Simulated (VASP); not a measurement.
# HfMo2 (Fm-3m) in VASP: a series of runs

Runs on HfMo2. Level: r2SCAN. Tasks: single point.

Everything below comes from runs of VASP 6.6.1. Logs are shortened: lines on timing, memory, paths and dates and some standing lists are left out, and cuts for length are marked.

## (1) The structure

Symmetry: Fm-3m, No. 225, cubic system. Conventional cell: a = 6.224 Å, b = 6.224 Å, c = 6.224 Å, α = 90.00°, β = 90.00°, γ = 90.00°. Hf (site symmetry m-3m) has 8 Mo at 2.70 Å as nearest neighbours. Around Mo (site symmetry -43m) lie 4 Hf at 2.70 Å.

The cell was built by a generator and needn't be a form met in nature.

## (2) Single point, r2SCAN

POSCAR reads:

```
HfMo2
1.0
    0.0000000000      3.1121879444      3.1121879444
    3.1121879444      0.0000000000      3.1121879444
    3.1121879444      3.1121879444      0.0000000000
Hf Mo
1 2
Direct
    0.0000000000      0.0000000000      0.0000000000
    0.2500000000      0.2500000000      0.2500000000
    0.7500000000      0.7500000000      0.7500000000
```

INCAR.step1 reads:

```
SYSTEM = HfMo2
  PREC = Accurate
  ENCUT = 520
  ISMEAR = 0
  SIGMA = 0.1
  LREAL = .False.
  LASPH = .True.
  NELM = 100
  NBANDS = 26
  GGA = PE
  ALGO = Normal
  EDIFF = 1E-4
  LWAVE = .True.
  LCHARG = .False.
```

INCAR.step2 reads:

```
SYSTEM = HfMo2
  PREC = Accurate
  ENCUT = 520
  EDIFF = 1E-6
  ISMEAR = 0
  SIGMA = 0.1
  LREAL = .False.
  LASPH = .True.
  NELM = 100
  ALGO = Normal
  ISIF = 2
  LWAVE = .False.
  LCHARG = .False.
  METAGGA = R2SCAN
  LMIXTAU = .True.
  NBANDS = 26
  ISTART = 1
```

KPOINTS reads:

```
Automatic mesh
0
Gamma
  14 14 14
  0 0 0
```

Potentials or basis: VASP PAW PBE potentials, release 64 (Hf_pv, Mo_sv).

The run is started by

```
> cat potpaw_PBE.64/Hf_pv/POTCAR potpaw_PBE.64/Mo_sv/POTCAR > POTCAR
> cp INCAR.step1 INCAR
> mpirun -np 1 vasp_std > vasp.out
> cp INCAR.step2 INCAR
> mpirun -np 1 vasp_std > vasp.out
```

OUTCAR:

```text
SYSTEM = HfMo2
   PREC = Accurate
   ENCUT = 520
   EDIFF = 1E-6
   ISMEAR = 0
   LREAL = .False.
   LASPH = .True.
   NELM = 100
   ISIF = 2
   METAGGA = R2SCAN
   ISTART = 1

 ion  position               nearest neighbor table
   1  0.000  0.000  0.000-   3 2.70   3 2.70   3 2.70   2 2.70   3 2.70   2 2.70   2 2.70   2 2.70

   2  0.250  0.250  0.250-   1 2.70   1 2.70   1 2.70   1 2.70   3 3.11   3 3.11   3 3.11   3 3.11
                             3 3.11   3 3.11
   3  0.750  0.750  0.750-   1 2.70   1 2.70   1 2.70   1 2.70   2 3.11   2 3.11   2 3.11   2 3.11
                             2 3.11   2 3.11

  LATTYP: Found a face centered cubic cell.
 ALAT       =     6.2243758888

  Lattice vectors:

 A1 = (   0.0000000000,   3.1121879444,   3.1121879444)
 A2 = (   3.1121879444,   0.0000000000,   3.1121879444)
 A3 = (   3.1121879444,   3.1121879444,   0.0000000000)

Analysis of symmetry for initial positions (statically):
=====================================================================
 Subroutine PRICEL returns:
 Original cell was already a primitive cell.

 Routine SETGRP: Setting up the symmetry group for a
 face centered cubic supercell.

 Subroutine GETGRP returns: Found 48 space group operations
 (whereof 48 operations were pure point group operations)
 out of a pool of 48 trial point group operations.

The static configuration has the point symmetry O_h .

Analysis of symmetry for dynamics (positions and initial velocities):
=====================================================================
 Subroutine PRICEL returns:
 Original cell was already a primitive cell.

 Routine SETGRP: Setting up the symmetry group for a
 face centered cubic supercell.

 Subroutine GETGRP returns: Found 48 space group operations
 (whereof 48 operations were pure point group operations)
 out of a pool of 48 trial point group operations.

The dynamic configuration has the point symmetry O_h .

 Subroutine INISYM returns: Found 48 space group operations
 (whereof 48 operations are pure point group operations),
 and found     1 'primitive' translations

----------------------------------------------------------------------------------------

                                     Primitive cell

  volume of cell :      60.2875

  direct lattice vectors                    reciprocal lattice vectors
     0.000000000  3.112187944  3.112187944    -0.160658678  0.160658678  0.160658678
     3.112187944  0.000000000  3.112187944     0.160658678 -0.160658678  0.160658678
     3.112187944  3.112187944  0.000000000     0.160658678  0.160658678 -0.160658678

  length of vectors
     4.401298400  4.401298400  4.401298400     0.278268993  0.278268993  0.278268993

  position of ions in fractional coordinates (direct lattice)
     0.000000000  0.000000000  0.000000000
     0.250000000  0.250000000  0.250000000
     0.750000000  0.750000000  0.750000000

  ion indices of the primitive-cell ions
   primitive index   ion index
                 1           1
                 2           2
                 3           3

----------------------------------------------------------------------------------------

 KPOINTS: Automatic mesh

Automatic generation of k-mesh.
 Grid dimensions read from file:
 generate k-points for:   14   14   14

 Generating k-lattice:

  Cartesian coordinates                     Fractional coordinates (reciprocal lattice)
    -0.011475620  0.011475620  0.011475620     0.071428571  0.000000000  0.000000000
     0.011475620 -0.011475620  0.011475620     0.000000000  0.071428571  0.000000000
     0.011475620  0.011475620 -0.011475620     0.000000000  0.000000000  0.071428571

  Length of vectors
     0.019876357  0.019876357  0.019876357

  Shift w.r.t. Gamma in fractional coordinates (k-lattice)
     0.000000000  0.000000000  0.000000000

 Subroutine IBZKPT returns following result:
 ===========================================

 Found    104 irreducible k-points:

 Following reciprocal coordinates:
            Coordinates               Weight
  0.000000  0.000000  0.000000      1.000000
  0.071429  0.000000  0.000000      8.000000
  0.142857  0.000000  0.000000      8.000000
  0.214286  0.000000  0.000000      8.000000
  0.285714  0.000000  0.000000      8.000000
  0.357143  0.000000  0.000000      8.000000
[... 16 lines left out ...]
  0.214286  0.142857  0.000000     24.000000
  0.285714  0.142857  0.000000     24.000000
 [... further k-points ...]
   k-points           NKPTS =    104   k-points in BZ     NKDIM =    104   number of bands    NBANDS=     26
   number of dos      NEDOS =    301   number of ions     NIONS =      3
   total plane-waves  NPLWV =  46656
   dimension x,y,z NGX =    36 NGY =   36 NGZ =   36
   dimension x,y,z NGXF=    72 NGYF=   72 NGZF=   72
   ions per type =               1   2
   NGX,Y,Z   is equivalent  to a cutoff of  13.60, 13.60, 13.60 a.u.
   NGXF,Y,Z  is equivalent  to a cutoff of  27.20, 27.20, 27.20 a.u.
 SYSTEM =  HfMo2
   PREC   = accura    normal or accurate (medium, high low for compatibility)
   ISTART =      1    job   : 0-new  1-cont  2-samecut
   ICHARG =      0    charge: 1-file 2-atom 10-const
   ISPIN  =      1    spin polarized calculation?
   LNONCOLLINEAR =      F non collinear calculations
   LSORBIT =      F    spin-orbit coupling
   LASPH  =      T    aspherical Exc in radial PAW
   ENCUT  =  520.0 eV  38.22 Ry    6.18 a.u.   8.18  8.18  8.18*2*pi/ulx,y,z
   NELM   =    100;   NELMIN=  2; NELMDL=  0     # of ELM steps
   EDIFF  = 0.1E-05   stopping-criterion for ELM
   LREAL  =      F    real-space projection
   EDIFFG = 0.1E-04   stopping-criterion for IOM
   NSW    =      0    number of steps for IOM
   IBRION =     -1    ionic relax: 0-MD 1-quasi-New 2-CG
   NFREE  =      0    steps in history (QN), initial steepest desc. (CG)
   ISIF   =      2    stress and relaxation
   ISYM   =      2    0-nonsym 1-usesym 2-fastsym
   POTIM  = 0.5000    time-step for ionic-motion
   TEBEG  =    0.0;   TEEND  =   0.0 temperature during run
   PSTRESS=    0.0 pullay stress
   NELECT =      38.0000    total number of electrons
   NUPDOWN=      -1.0000    fix difference up-down
   EMIN   =  10.00;   EMAX   =-10.00  energy-range for DOS
   EFERMI =   0.00;   METHOD = LEGACY
   ISMEAR =     0;   SIGMA  =   0.10  broadening in eV -4-tet -1-fermi 0-gaus
   EFERMI_NEDOS =   21; number of points for ismear=-14 and -15
   IALGO  =     38    algorithm
   IMIX   =      4    mixing-type and parameters
     AMIX     =   0.40;   BMIX     =  1.00
     AMIX_MAG =   1.60;   BMIX_MAG =  1.00
  volume/ion in A,a.u.               =      20.10       135.61
  Fermi-wavevector in a.u.,A,eV,Ry     =   1.403654  2.652522 26.806823  1.970246
  Thomas-Fermi vector in A             =   2.526295
   LORBIT       =      0    0 simple, 1 ext, 2 COOP (PROOUT), +10 PAW based schemes
   METAGGA = R2SCAN    functional components
   LHFCALC =     F    Hartree Fock is set to
   AEXX    =    0.0000 exact exchange contribution
   IVDW    =     0    specifies the selected vdW correction
   LEPSILON=     F    determine dielectric tensor
   LRPA    =     F    only Hartree local field effects (RPA)
 non-spin polarized calculation
 Gauss-broadening in eV      SIGMA  =   0.10
  energy-cutoff  :      520.00
  volume of cell :       60.29
 maximum number of plane-waves:      1639
 NGX is ok and might be reduce to    36
   NGX = 17   NGY = 17   NGZ = 17

 number of electron      37.9999999 magnetization

 Free energy of the ion-electron system (eV)
  ---------------------------------------------------
  ext. energy  EPLUGINS =         0.00000000
  ---------------------------------------------------
  free energy    TOTEN  =       -93.16327726 eV

  energy without entropy =      -93.14033696  energy(sigma->0) =      -93.15180711

 E-fermi :   7.3172     XC(G=0): -12.6180

 val. band max:        7.3069585231   @ k =  -0.2857   0.0714   0.0000
 cond. band min:       7.3213371778   @ k =  -0.3571   0.2143   0.0714
 fundamental gap:      0.0143786547
 Fermi energy:         7.3172123537

 k-point     1 :       0.0000    0.0000    0.0000
  band No.  band energies     occupation
      1     -55.1396      2.00000
      2     -55.0599      2.00000
      3     -28.6478      2.00000
      4     -28.6478      2.00000
      5     -28.6478      2.00000
      6     -28.4276      2.00000
[... 18 lines left out ...]
     25      10.5384      0.00000
     26      13.2186      0.00000

 k-point     2 :       0.0714    0.0000    0.0000
  band No.  band energies     occupation
      1     -55.1387      2.00000
      2     -55.0609      2.00000
      3     -28.6490      2.00000
      4     -28.6458      2.00000
      5     -28.6458      2.00000
      6     -28.4307      2.00000
[... 18 lines left out ...]
     25      10.9781      0.00000
     26      13.1537      0.00000

 k-point     3 :       0.1429    0.0000    0.0000
  band No.  band energies     occupation
      1     -55.1359      2.00000
      2     -55.0639      2.00000
      3     -28.6504      2.00000
      4     -28.6398      2.00000
      5     -28.6398      2.00000
      6     -28.4399      2.00000
[... 18 lines left out ...]
     25      11.3896      0.00000
     26      13.0056      0.00000

 k-point     4 :       0.2143    0.0000    0.0000
  band No.  band energies     occupation
      1     -55.1315      2.00000
      2     -55.0688      2.00000
      3     -28.6471      2.00000
      4     -28.6301      2.00000
      5     -28.6301      2.00000
      6     -28.4544      2.00000
[... 18 lines left out ...]
     25      11.6931      0.00000
     26      12.8846      0.00000
[... 496 lines left out ...]
      1     -55.1350      2.00000
      2     -55.0650      2.00000
      3     -28.6698      2.00000
      4     -28.6698      2.00000
      5     -28.5893      2.00000
      6     -28.4812      2.00000
[... 18 lines left out ...]
     25      11.5920      0.00000
     26      12.6075      0.00000

 k-point    23 :       0.2143    0.1429    0.0000
  band No.  band energies     occupation
      1     -55.1320      2.00000
      2     -55.0683      2.00000
      3     -28.6775      2.00000
      4     -28.6768      2.00000
      5     -28.5618      2.00000
      6     -28.5078      2.00000
[... 18 lines left out ...]
     25      11.8060      0.00000
     26      12.3474      0.00000

 k-point    24 :       0.2857    0.1429    0.0000
  band No.  band energies     occupation
      1     -55.1275      2.00000
      2     -55.0732      2.00000
      3     -28.6778      2.00000
      4     -28.6775      2.00000
      5     -28.5415      2.00000
      6     -28.5301      2.00000
[... 18 lines left out ...]
     25      12.0463      0.00000
     26      12.2125      0.00000

 [... further k-points ...]
[... 5 lines left out ...]
  --------------------------------------------------------------------------------------
  -------------------------------------------------------------------------------------
  Total        0.0854310      0.0854310      0.0854310      0.0000000      0.0000000     -0.0000000
  in kB        2.2703811      2.2703811      2.2703811      0.0000000      0.0000000     -0.0000000
  external PRESSURE =       2.2703811 kB  Pullay stress =       0.0000000 kB

 VOLUME and BASIS-vectors are now :
 -----------------------------------------------------------------------------
  energy-cutoff  :      520.00
  volume of cell :       60.29
      direct lattice vectors                 reciprocal lattice vectors
     0.000000000  3.112187944  3.112187944    -0.160658678  0.160658678  0.160658678
     3.112187944  0.000000000  3.112187944     0.160658678 -0.160658678  0.160658678
     3.112187944  3.112187944  0.000000000     0.160658678  0.160658678 -0.160658678

 POSITION                                       TOTAL-FORCE (eV/Angst)
 -----------------------------------------------------------------------------------
      0.00000      0.00000      0.00000        -0.000000     -0.000000      0.000000
      1.55609      1.55609      1.55609        -0.000000     -0.000000     -0.000000
      4.66828      4.66828      4.66828         0.000000      0.000000      0.000000
 -----------------------------------------------------------------------------------
    total drift:                                0.000000      0.000000      0.000000

  FREE ENERGIE OF THE ION-ELECTRON SYSTEM (eV)
  ---------------------------------------------------
  free  energy   TOTEN  =       -93.1632772608 eV

  energy  without entropy=      -93.1403369616  energy(sigma->0) =      -93.15180711
```

Run time: 7 min. Hardware: 1 thread of Intel Xeon Platinum 8488C (Sapphire Rapids), shared host; peak memory 0.3 GiB.

Results:

* Free energy: -93.1633 eV
* Pressure: 0.2 GPa
* Band gap on the k mesh: none (metal or under the smearing width)

Caveat: the PAW data sets were made with another functional, which shifts forces and pressure a little. The run has no spin-orbit coupling, so splittings on Hf are missing.

## (3) Single point, r2SCAN

This run uses another cell than the first one, of 17.78 Å³/atom, 0.885 times its volume.

POSCAR reads:

```
HfMo2
1.0
    0.0000000000      2.9875440294      2.9875440294
    2.9875440294      0.0000000000      2.9875440294
    2.9875440294      2.9875440294      0.0000000000
Hf Mo
1 2
Direct
    0.0000000000      0.0000000000      0.0000000000
    0.2500000000      0.2500000000      0.2500000000
    0.7500000000      0.7500000000      0.7500000000
```

INCAR.step1 reads:

```
PREC     = Accurate       # precision mode
ENCUT    = 520            # plane-wave cutoff, eV
ISMEAR   = 0              # smearing method
SIGMA    = 0.1            # smearing width, eV
LREAL    = False          # projectors in reciprocal space
LASPH    = True           # aspherical terms in the spheres
NELM     = 100            # most SCF steps
NBANDS   = 26             # bands
GGA      = PE             # functional
ALGO     = Normal         # electronic algorithm
EDIFF    = 1E-4           # SCF threshold, eV
LWAVE    = True           # write WAVECAR
LCHARG   = False          # write CHGCAR
```

INCAR.step2 reads:

```
PREC     = Accurate       # precision mode
ENCUT    = 520            # plane-wave cutoff, eV
EDIFF    = 1E-6           # SCF threshold, eV
ISMEAR   = 0              # smearing method
SIGMA    = 0.1            # smearing width, eV
LREAL    = False          # projectors in reciprocal space
LASPH    = True           # aspherical terms in the spheres
NELM     = 100            # most SCF steps
ALGO     = Normal         # electronic algorithm
ISIF     = 2              # what is computed and relaxed
LWAVE    = False          # write WAVECAR
LCHARG   = False          # write CHGCAR
METAGGA  = R2SCAN         # meta-GGA
LMIXTAU  = True         
NBANDS   = 26             # bands
ISTART   = 1
```

KPOINTS reads:

```
Automatic mesh
0
Gamma
  6 6 6
```

Potentials or basis: VASP PAW PBE potentials, release 64 (Hf_pv, Mo_sv).

The run is started by

```
> cat potpaw_PBE.64/Hf_pv/POTCAR potpaw_PBE.64/Mo_sv/POTCAR > POTCAR
> cp INCAR.step1 INCAR
> mpirun -np 1 vasp_std > vasp.out
> cp INCAR.step2 INCAR
> mpirun -np 1 vasp_std > vasp.out
```

Wall time 47 s (1 thread of Intel Xeon Platinum 8488C (Sapphire Rapids), shared host); peak memory 0.19 GiB.

Results (log left out):

```
Free energy            : -92.7650 eV
Pressure               : 20.2 GPa
Band gap on the k mesh : none (metal or under the smearing width)
```

Levels at points of the mesh, in eV from the Fermi level:
```csv
k point,band 15,band 16,band 17,band 18,band 19,band 20,band 21,band 22,band 23,band 24
"(0.00, 0.00, 0.00)",-2.07,-2.07,-2.07,-0.25,-0.25,-0.25,3.55,3.55,3.55,3.71
"(0.50, 0.00, 0.00)",-2.58,-1.97,-1.97,-1.93,-0.93,-0.93,0.18,0.18,1.06,4.92
"(0.50, 0.50, 0.00)",-2.73,-1.75,-1.75,-1.57,0.19,0.19,2.02,2.39,3.56,3.90
```

Caveat: so large a pressure means that the cell lies far from this level's equilibrium, or that cutoff or potentials fall short; the potentials were made for another functional, which shifts forces and pressure. The run has no spin-orbit coupling, so splittings on Hf are missing.
